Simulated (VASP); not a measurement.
A 71-atom supercell of ZnO (wurtzite) holds F on the O site with a neighbouring Zn vacancy in charge state -1. It is relaxed twice, with the total moment held at 0 and at 2 μB. These are PBE GGA, VASP's PBE PAW potentials (set 64) (plane waves; VASP 6.6.1) values and carry that method's errors. Run with PREC = Normal, LREAL = Auto, ISYM = 0, NELECT = 638.0, EDIFF = 1E-5, 400 eV cut-off, 1×1×1 Γ-centred mesh, Gaussian smearing of 0.050 eV, potentials Zn O F.

The cell is charged, with a uniform compensating background. The supercell is sampled at Γ alone, which is coarse: total energies, pressure and levels can be off, energies of defects by several tenths of an eV.

Which spin state lies lower, and by how much?

The state with 0 μB lies lower, by 0.61 eV.

The cell is a supercell with a defect, built from ZnO (wurtzite).
